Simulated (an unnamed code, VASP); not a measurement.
## Cross-check of TeWS between VASP and the unnamed code

Wanted: the spread between two codes on one cell, functional and k mesh. Of the first pair: The structure shown is the end of the unnamed-code relaxation below.

Method: plane waves, with VASP 6.6.1 beside it; PBEsol, in the unnamed code.

**1. Set-up**

The cell holds 3 atoms: 1 W, 1 S and 1 Te. Its edges and angles: a = 3.316 Å, b = 3.316 Å, c = 30.400 Å, α = 90.0°, β = 90.0°, γ = 120.0°. Vacuum lies along c.

**2. The unnamed code: relaxation, PBEsol**

The unnamed code runs on its PAW soft_1 files.

This run makes the geometry at which the two programs are then compared.

The input, input.yaml:

```yaml
crystal:
  lattice:
    - [3.3164456352, 0.0, 0.0]
    - [-1.6582228176, 2.8721261703, 0.0]
    - [0.0, 0.0, 30.4]
  atoms:
    - { symbol: W, position: [0.3333333333, 0.6666666667, 0.3325429555] }
    - { symbol: S, position: [0.6666666667, 0.3333333333, 0.38114203] }
    - { symbol: Te, position: [0.6666666667, 0.3333333333, 0.2698676461] }
  periodic: [true, true, false]
kpoints:
  mp_grid: { grid: [9, 9, 1] }
hamiltonian:
  xc: pbesol
  pseudopotentials: { kind: paw, paw: { folder: soft_1 }, xc_functional: pbe }
scf:
  occupations: { method: fixed }
output:
  forces: true
  stress: true
  eigenvalues: true
  write_density: true
  write_potential: true
  elf: true
  volumetric_format: npy
relax:
  adjacent_minimum: "off"
  f_tol: 0.001
  max_steps: 60
  cell: { stress_2d_tol: 0.002 }
```

Started as:

```bash
$ dft run input.yaml --threads 4 --pin off --max-ram 16384MiB --backend cpu --events-out ev --progress --plain --runs-dir out
```

Numbers of over 12 decimals in the logs are rounded to 6 here.

Output:

```text
Engine: dft, aarch64-unknown-linux-gnu
Pseudopotentials: kind: paw
Pseudopotential: W, paw, valence charge 14, recommended cutoff 420 eV (normal), soft_1/W.paw
Pseudopotential: S, paw, valence charge 6, recommended cutoff 420 eV (normal), soft_1/S.paw
Pseudopotential: Te, paw, valence charge 16, recommended cutoff 420 eV (normal), soft_1/Te.paw
Functional definition: PBEsol
  exchange = pbesol_x
  correlation = pbesol_c
Crystal: 3 atoms, lattice volume = 289.568 Å³
Basis set: ecut = 420 eV, 5777 PW (Γ), exchange–correlation on 48×48×432 points (8 copies of the dense FFT grid, shifted against one another)
Bands: 22, of which v1, the nominal top of the filled ones, is band 18 counted from 1 (17 counted from 0)
Symmetry: 6 space group operations
Space group: P3m1 (ITA 156), of the structure as read, at distance tolerance 6.6e-5 Å
k-points: 12 of 81 (time reversal used)
Non-local potential: W, projectors of the file, l = 0: 3, l = 1: 2, l = 2: 2, l = 3: 1
Non-local potential: S, projectors of the file, l = 0: 2, l = 1: 2, l = 2: 1
Non-local potential: Te, projectors of the file, l = 0: 2, l = 1: 2, l = 2: 2, l = 3: 1
PAW form: soft (Blöchl's): semilocal exchange-correlation on the pseudo side does not see the compensation charge
PAW frozen core: W, regenerated for the run's functional, and the local potential with it (the file was generated under x = pbe(κ = 0.804, μ = 0.219515), c = pbe(β = 0.066725))
PAW frozen core: S, regenerated for the run's functional, and the local potential with it (the file was generated under x = pbe(κ = 0.804, μ = 0.219515), c = pbe(β = 0.066725))
PAW frozen core: Te, regenerated for the run's functional, and the local potential with it (the file was generated under x = pbe(κ = 0.804, μ = 0.219515), c = pbe(β = 0.066725))
PAW one-centre angular grid: W, 590 points (default); XC on 64 Gauss nodes
PAW one-centre angular grid: S, 110 points (default); XC on 64 Gauss nodes
PAW one-centre angular grid: Te, 590 points (default); XC on 64 Gauss nodes
Initial density: superposition of atomic densities (neutral atoms: chi_scale 0, normalization atom)
Initial wavefunctions: pseudopotential atomic-orbital guess
Functional: x = pbesol(κ = 0.804, μ = 0.123457), c = pbesol(β = 0.046)
SCF iter   1: F=—  HF=-18045.851558 eV  |F-HF|=—  |Δ(HF+E_count)|=         —  Δρ=1.69e-2  dr2=3.59e0  ethr=3.10e-3  ⟨swp⟩=7.2  Hψ=1604  notcnv=0  defer=21
preconditioner: auto → Resta (q_TF=auto, 1.927 Å⁻¹)  ε∞=2.3  [insulator: Δε(μ)=1.357 eV  Ē_g=8.214 eV  n_scr=18 (ndim 8)  ℏωp=9.3 eV  f_vac=0.751  ε∞_Penn≈2.3  vacuum switching on, ρ_ref=4.9e-3 e/Å³]
SCF iter   2: F=—  HF=-18046.043158 eV  |F-HF|=—  |Δ(HF+E_count)|=   1.92e-1  Δρ=1.59e-2  dr2=8.66e0  ethr=3.10e-3  ⟨swp⟩=7.0  Hψ=925  notcnv=0  defer=19  recentre
SCF iter   3: F=—  HF=-18045.453507 eV  |F-HF|=—  |Δ(HF+E_count)|=   5.90e-1  Δρ=1.02e-2  dr2=9.69e-1  ethr=3.10e-3  ⟨swp⟩=6.2  Hψ=785  notcnv=0  defer=23
SCF iter   4: F=—  HF=-18045.303687 eV  |F-HF|=—  |Δ(HF+E_count)|=   1.50e-1  Δρ=2.66e-3  dr2=1.57e-2  ethr=2.69e-3  ⟨swp⟩=3.5  Hψ=482  notcnv=0  defer=21
SCF iter   5: F=—  HF=-18045.305014 eV  |F-HF|=—  |Δ(HF+E_count)|=   1.33e-3  Δρ=1.06e-3  dr2=7.23e-3  ethr=4.37e-5  ⟨swp⟩=4.0  Hψ=680  notcnv=0  defer=24
SCF iter   6: F=—  HF=-18045.304156 eV  |F-HF|=—  |Δ(HF+E_count)|=   8.58e-4  Δρ=3.20e-4  dr2=4.65e-4  ethr=2.01e-5  ⟨swp⟩=4.2  Hψ=530  notcnv=0  defer=24
SCF iter   7: F=—  HF=-18045.304188 eV  |F-HF|=—  |Δ(HF+E_count)|=   3.23e-5  Δρ=1.45e-4  dr2=7.87e-5  ethr=1.29e-6  ⟨swp⟩=3.7  Hψ=624  notcnv=0  defer=24
SCF iter   8: F=—  HF=-18045.304198 eV  |F-HF|=—  |Δ(HF+E_count)|=   1.03e-5  Δρ=5.33e-5  dr2=8.90e-6  ethr=2.19e-7  ⟨swp⟩=3.7  Hψ=558  notcnv=0  defer=24
SCF iter   9: F=—  HF=-18045.304205 eV  |F-HF|=—  |Δ(HF+E_count)|=   6.47e-6  Δρ=1.10e-5  dr2=5.47e-7  ethr=2.47e-8  ⟨swp⟩=2.9  Hψ=524  notcnv=0  defer=24
SCF iter  10: F=—  HF=-18045.304205 eV  |F-HF|=—  |Δ(HF+E_count)|=   6.11e-7  Δρ=3.78e-6  dr2=1.71e-7  ethr=2.78e-10  ⟨swp⟩=28.3  Hψ=3901  notcnv=0
SCF iter  11: F=-18045.304205 eV  HF=-18045.304205 eV  |F-HF|=1.50e-8  |Δ(HF+E_count)|=   1.78e-8  Δρ=1.11e-6  dr2=1.88e-8  ethr=2.78e-10  ⟨swp⟩=14.8  Hψ=2214  notcnv=0
SCF 1 converged in 11 iterations: F = -18045.304205 eV  dr2 = 1.88e-8
  greatest PAW one-centre occupation: 0.999 electrons in one spin orbital (limit 2), on the W atom at site 0 (counted from 0), in its partial waves of l = 0
relax step   1: F+E_penalty+E_count = -18045.30420529 eV  Δ(F+E_penalty+E_count) = +0.000e0 eV  max|allowed force component| = 1.201e-3 eV/Å  Δτ_max = 0.0000 Å  P = -0.002 N/m  Ω = 289.568 Å³  fix = [c, alpha, beta]  reactions: c -0.000 N/m  (11 SCF iters, dr2 threshold 1.00e-7 eV, accepted)
[...]
relax step   2: F+E_penalty+E_count = -18045.30420550 eV  Δ(F+E_penalty+E_count) = -2.133e-7 eV  max|allowed force component| = 5.473e-4 eV/Å  Δτ_max = 0.0000 Å  P = -0.000 N/m  Ω = 289.565 Å³  energy of the carried Pulay correction = +1.590e-7 eV  fix = [c, alpha, beta]  reactions: c -0.000 N/m  (6 SCF iters, dr2 threshold 9.01e-11 eV, accepted)
[...]
relax step   3: F+E_penalty+E_count = -18045.30420550 eV  Δ(F+E_penalty+E_count) = +1.455e-11 eV  max|allowed force component| = 5.472e-4 eV/Å  Δτ_max = 0.0000 Å  P = -0.000 N/m  Ω = 289.565 Å³  fix = [c, alpha, beta]  reactions: c -0.000 N/m  stress off target by 3.23e-4 N/m on what of the cell is left free  SCF on the basis re-selected at this cell (its energy is not comparable with the rows above)  (11 SCF iters)
basis re-selected at this cell: Δ(F+E_penalty+E_count) = +1.455e-11 eV, ΔP = +0.000 N/m vs the last step (what re-selecting the basis moved, of the pressure what is left beyond the Pulay correction that the steps carried, after the strain that the cell walked since its last selection, with what the two solves' SCF thresholds leave and, on support functions, any second-order correction that the steps lacked; it is no  [...]
WARN: The output density's exchange-correlation potential varies sharply where the density is thin. Do not read a vacuum level from v_tot or v_xc, or from such a field of the output density. On a cell that repeats whose density bears no net charge and no dipole along the vacuum's axis use v_es (v_loc + v_h of the components); under efield.dipole_correction with no amplitude use v_es + v_field, which holds any externa [...]
SCF converged after 11 iterations
Free energy (F): -18045.304206 eV
Harris-Foulkes:  -18045.304206 eV  (|F-HF|=2.91e-11)
Internal energy: -18045.304206 eV  (E = F + TS)
E sigma→0 (E₀):  -18045.304206 eV
Fermi energy:    -5.088192 eV
--- Per-component energies (eV) ---
  E_band       = -1020.340868
  E_kinetic    = 702.408329
  E_local      = -76448.451651  (includes V_loc(G=0)·N_el)
  E_nonlocal   = 81.379245
  E_hartree    = 37816.338284
  E_xc         = -476.040288
  E_vxc        = -416.458733  (∫ρ·V_xc dr)
  E_paw        = -13638.078738  (= ΣΔE_a)
  E_vpaw       = -571.894855  (= ΣTr[D̂ρ^β])
  E_aug_tail   = 0.000232  (compensation charges beyond the density's cutoff)
  E_ewald      = 33916.481763
  E_core_change = 0.658618  (= ΣΔE_core)
  E_smearing   = -0.000000  (= −TS)
  E_closure    = -0.000000  (closes the sum)
  Σ components = -18045.304206   (vs F -18045.304206, Δ=0.00e0)
--- Forces (eV/Å), atoms counted from 1 ---
  atom   1  W     -0.00000000    -0.00000000    -0.00054722
  atom   2  S      0.00000000     0.00000000     0.00033777
  atom   3  Te     0.00000000     0.00000000     0.00020942
  max |Σ_I F_I| component: 2.72e-8 eV/Å
--- 2D stress c σ (N/m, compression-positive) ---
       -0.000323       0.000000      -0.000000
        0.000000      -0.000323      -0.000000
       -0.000000      -0.000000      -0.000000
  P = ½ c Tr σ = -0.0003 N/m
--- Band table (eV; the first three rows and the last of 12) ---
  k-point 0: bands = [... 14 lower, -7.8847, -5.9754, -5.9754, -5.0882, -2.2821 (-2.2821°), -2.2821 (-2.2821°), -1.3611, -1.2204]
  k-point 1: bands = [... 14 lower, -7.7156, -6.3311, -6.1396, -5.1694, -2.5041, -2.1996 (-2.1996°), -2.1889, -1.3857]
  k-point 2: bands = [... 14 lower, -7.8916, -6.9831, -6.2459, -5.6726, -3.3939, -2.5157, -2.1790, -1.1740]
  k-point 11: bands = [... 14 lower, -8.7689, -8.6082, -7.2921, -5.3818, -3.6978, -2.6203, -1.6336, -0.3574]
  ° read free of the cell's end (the report's vacuum.weakly_bound_levels)
--- Relaxed structure (2 steps of the walk, 2 accepted, 1 SCFs on fresh bases) ---
  F+E_penalty+E_count = -18045.30420550 eV   max|allowed force component| = 5.472e-4 eV/Å   (the final SCF, on the basis selected at the relaxed cell)
  cell:  # Å, volume = 289.5653 Å³
    - [3.316432, 0, 0]
    - [-1.658216, 2.872114, 0]
    - [0, 0, 30.4]
  atoms:
    - { symbol: W, position: [0.333333, 0.666667, 0.332544] }
    - { symbol: S, position: [0.666667, 0.333333, 0.381141] }
    - { symbol: Te, position: [0.666667, 0.333333, 0.269868] }
```

Run time: 8.8 s. Hardware: 4 threads of Arm Neoverse V2, shared host; peak memory 0.6 GiB.

**3. VASP: single point, PBEsol, relaxed cell, pair 1**

The same cell, functional and mesh now go to VASP, with its own data sets.

Lines of VASP's logs that name or quote its potential files are left out.

The input, INCAR:

```
SYSTEM = TeWS
PREC = Accurate
ENCUT = 520
EDIFF = 1E-06
NELM = 120
ISMEAR = 0
SIGMA = 0.01
LREAL = .FALSE.
ALGO = Normal
GGA = PS
NBANDS = 15
LASPH = .TRUE.
LORBIT = 11
LWAVE = .FALSE.
LCHARG = .FALSE.
ISIF = 2
LDIPOL = .TRUE.
IDIPOL = 3
DIPOL = 0.5 0.5 0.328
LVHAR = .TRUE.
GGA_COMPAT = .FALSE.
EFERMI = MIDGAP
NELMDL = -8
KPAR = 2
```

The input, POSCAR:

```
TeWS
1.0
    3.3164321266      0.0000000000      0.0000000000
   -1.6582160633      2.8721144715      0.0000000000
    0.0000000000      0.0000000000     30.4000000000
W S Te
1 1 1
Direct
    0.3333333333      0.6666666667      0.3325443826
    0.6666666667      0.3333333333      0.3811405030
    0.6666666667      0.3333333333      0.2698677459
```

The input, KPOINTS:

```
Automatic mesh
0
Gamma
9 9 1
0 0 0
```

Potentials, in the order of the species: W, S and Te (PBE family, release 64).

Started as:

```bash
$ mpirun -np 2 vasp_std
```

Output:

```text
[banner, memory and clock lines left out]
running    2 mpi-ranks, on    1 nodes
 distrk:  each k-point on    1 cores,    2 groups
 distr:  one band on    1 cores,    1 groups

 POSCAR found type information on POSCAR W S Te
 POSCAR found :  3 types and       3 ions
|                                                                             |
|               ----> ADVICE to this user running VASP <----                  |
|                                                                             |
|     You enforced a specific xc type in the INCAR file but a different       |
|     [... a line on the potential file left out ...]
|     I HOPE YOU KNOW WHAT YOU ARE DOING!                                     |
|                                                                             |

 LDA part: xc-table for (Slater+PW92), standard interpolation
 POSCAR, INCAR and KPOINTS ok, starting setup
 FFT: planning ... GRIDC
 FFT: planning ... GRID_SOFT
 FFT: planning ... GRID
 WAVECAR not read
 entering main loop
       N       E                     dE             d eps       ncg     rms          rms(c)
DAV:   1     0.124606244105E+03    0.12461E+03   -0.54164E+03   360   0.824E+02
DAV:   2    -0.817601326978E+01   -0.13278E+03   -0.12407E+03   622   0.151E+02
DAV:   3    -0.237263105423E+02   -0.15550E+02   -0.15400E+02   521   0.642E+01
DAV:   4    -0.240979227641E+02   -0.37161E+00   -0.36996E+00   475   0.128E+01
DAV:   5    -0.241073432278E+02   -0.94205E-02   -0.94179E-02   518   0.194E+00
DAV:   6    -0.241076442495E+02   -0.30102E-03   -0.30102E-03   533   0.294E-01
DAV:   7    -0.241076531239E+02   -0.88744E-05   -0.88743E-05   556   0.401E-02
DAV:   8    -0.241076531940E+02   -0.70148E-07   -0.70156E-07   461   0.380E-03    0.243E+01
DAV:   9    -0.231618380345E+02    0.94582E+00   -0.22158E+00   550   0.111E+01    0.110E+01
DAV:  10    -0.230327319499E+02    0.12911E+00   -0.98286E-01   493   0.688E+00    0.454E+00
DAV:  11    -0.229853174174E+02    0.47415E-01   -0.18744E-01   465   0.348E+00    0.857E-01
DAV:  12    -0.229829380569E+02    0.23794E-02   -0.21220E-02   507   0.104E+00    0.436E-01
DAV:  13    -0.229817342654E+02    0.12038E-02   -0.47885E-03   451   0.440E-01    0.261E-01
DAV:  14    -0.229816453984E+02    0.88867E-04   -0.99253E-04   458   0.192E-01    0.129E-01
[...]
DAV:  21    -0.229821249842E+02   -0.45509E-04   -0.27661E-06   401   0.786E-03    0.609E-03
DAV:  22    -0.229821346682E+02   -0.96840E-05   -0.16038E-07   355   0.247E-03    0.345E-03
DAV:  23    -0.229821496732E+02   -0.15005E-04   -0.81138E-07   338   0.297E-03    0.296E-03
DAV:  24    -0.229821559314E+02   -0.62581E-05   -0.15494E-07   376   0.178E-03    0.190E-03
DAV:  25    -0.229821603640E+02   -0.44326E-05   -0.13386E-07   334   0.145E-03    0.135E-03
DAV:  26    -0.229821620414E+02   -0.16774E-05   -0.26026E-08   320   0.796E-04    0.109E-03
DAV:  27    -0.229821640994E+02   -0.20580E-05   -0.46982E-08   306   0.805E-04    0.706E-04
DAV:  28    -0.229821645530E+02   -0.45358E-06   -0.78632E-09   292   0.431E-04
   1 F= -.22982165E+02 E0= -.22982165E+02  d E =0.000000E+00
```

From OUTCAR (step 3):

```text
ion  position               nearest neighbor table
   1  0.333  0.667  0.333-   2 2.42   2 2.42   2 2.42   3 2.70   3 2.70   3 2.70
   2  0.667  0.333  0.381-   1 2.42   1 2.42   1 2.42
   3  0.667  0.333  0.270-   1 2.70   1 2.70   1 2.70

  LATTYP: Found a hexagonal cell.
 ALAT       =     3.3164321266
 C/A-ratio  =     9.1664773587

 Subroutine GETGRP returns: Found  6 space group operations
 (whereof  6 operations were pure point group operations)

The static configuration has the point symmetry C_3v.

 Found     12 irreducible k-points:

   k-points           NKPTS =     12   k-points in BZ     NKDIM =     12   number of bands    NBANDS=     15

   dimension x,y,z NGX =    28 NGY =   28 NGZ =  240
   dimension x,y,z NGXF=    56 NGYF=   56 NGZF=  480

   ENCUT  =  520.0 eV  38.22 Ry    6.18 a.u.   6.17  6.17 56.52*2*pi/ulx,y,z

   NELECT =      18.0000    total number of electrons

 k-points in reciprocal lattice and weights: Automatic mesh
   0.00000000  0.00000000  0.00000000       0.012
   0.11111111  0.00000000  0.00000000       0.074
   0.22222222  0.00000000  0.00000000       0.074
   0.33333333  0.00000000  0.00000000       0.074
   0.44444444  0.00000000  0.00000000       0.074
   0.11111111  0.11111111  0.00000000       0.074
   0.22222222  0.11111111  0.00000000       0.148
   0.33333333  0.11111111  0.00000000       0.148
   0.44444444  0.11111111  0.00000000       0.074
   0.22222222  0.22222222  0.00000000       0.074
   0.33333333  0.22222222  0.00000000       0.148
   0.33333333  0.33333333  0.00000000       0.025

 dipolmoment           0.000000      0.000000      0.071802 electrons x Angstroem

 average (electrostatic) potential at core
       1 -47.8699       2 -94.0004       3 -96.6918

 E-fermi :  -1.8231

 k-point     1 :       0.0000    0.0000    0.0000
  band No.  band energies     occupation
    ...
      5      -5.4025      2.00000
      6      -5.3047      2.00000
      7      -3.4054      2.00000
      8      -3.4054      2.00000
      9      -2.5182      2.00000
     10       0.2984      0.00000
     11       0.2984      0.00000
     12       1.2271      0.00000
     13       1.3791      0.00000
     14       1.3791      0.00000
    ...

 k-point     2 :       0.1111    0.0000    0.0000
  band No.  band energies     occupation
    ...
      5      -5.3266      2.00000
      6      -5.1370      2.00000
      7      -3.7585      2.00000
      8      -3.5705      2.00000
      9      -2.5991      2.00000
     10       0.0766      0.00000
     11       0.3880      0.00000
     12       0.3902      0.00000
     13       1.2106      0.00000
     14       1.5371      0.00000
    ...

 k-point     3 :       0.2222    0.0000    0.0000
  band No.  band energies     occupation
    ...
      5      -5.6239      2.00000
      6      -5.3007      2.00000
      7      -4.4046      2.00000
      8      -3.6771      2.00000
      9      -3.1012      2.00000
     10      -0.8153      0.00000
     11       0.0617      0.00000
     12       0.3966      0.00000
     13       1.4055      0.00000
     14       2.1733      0.00000
    ...

  Total       -0.1492783     -0.1492783     -0.1390922     -0.0000000     -0.0000000      0.0000000
  in kB       -0.8259635     -0.8259635     -0.7696033     -0.0000000     -0.0000000      0.0000000
  external PRESSURE =      -0.8071767 kB  Pullay stress =       0.0000000 kB

  energy-cutoff  :      520.00
  volume of cell :      289.57
      direct lattice vectors                 reciprocal lattice vectors
     3.316432127  0.000000000  0.000000000     0.301528860  0.174087769  0.000000000
    -1.658216063  2.872114472  0.000000000     0.000000000  0.348175538  0.000000000
     0.000000000  0.000000000 30.400000000     0.000000000  0.000000000  0.032894737

 POSITION                                       TOTAL-FORCE (eV/Angst)
 -----------------------------------------------------------------------------------
     -0.00000      1.91474     10.10935        -0.000000     -0.000000     -0.014011
      1.65822      0.95737     11.58667        -0.000000     -0.000000     -0.028278
      1.65822      0.95737      8.20398         0.000000      0.000000      0.042289
 -----------------------------------------------------------------------------------
    total drift:                               -0.000000      0.000000     -0.000456

  FREE ENERGIE OF THE ION-ELECTRON SYSTEM (eV)
  ---------------------------------------------------
  free  energy   TOTEN  =       -22.9821645530 eV

  energy  without entropy=      -22.9821645530  energy(sigma->0) =      -22.98216455

 vacuum level on the upper side and lower side of the slab         3.254         1.890

 total charge
# of ion       s       p       d       tot
------------------------------------------
    1        0.533   0.616   4.235   5.384
    2        1.347   2.331   0.000   3.678
    3        1.385   2.019   0.079   3.483
--------------------------------------------------
tot          3.265   4.965   4.314  12.544

[... 3 further parts left out ...]
```

This run has no spin polarisation, so a moment on W, if there is one, isn't seen. The data set W keeps the semicore shell frozen, which is cheaper and a little less accurate.

**4. Comparison**

Known differences besides the potentials themselves: fixed occupations in the unnamed code, narrow Gaussian smearing in VASP; the unnamed code cuts the interaction across the vacuum, VASP repeats the sheet with a dipole correction (LDIPOL); the data sets hold 36 valence electrons in the unnamed code (on its PAW soft_1 files) and 18 in VASP; the cutoff is 420 eV in the unnamed code and 520 eV in VASP; the unnamed code makes its cores anew for this functional, VASP keeps those of its PBE data sets. Total energies have different zeros and are not compared.

Both answers:

```csv
quantity,unnamed code,VASP,difference
gap on the k mesh (eV),1.390,1.390,0.000
```

The largest component of a force difference here is 42 meV/Å. A gap on the mesh is an upper bound, since the band edges may lie between its points; neither run holds spin-orbit coupling, which can move the band edges of a compound of W. Where the cell holds vacuum, a pressure given here is an average over it and none of the material.

[end of part 1 of 2]

[Lines on the potential files, build, host, timing and source positions are cut from VASP's logs without a mark.]

[Logs are printed without paths, hosts, clocks, repeated set-up lines and the standing remarks that a program may print on its own settings, such as how far it seeks lower states.]

[Hosts, paths, dates, database ids (printed as entryN), source tags and the programs' standing remarks are cut or masked in the printed files.]

[VASP runs that did not converge can be left out without a line of their own.]
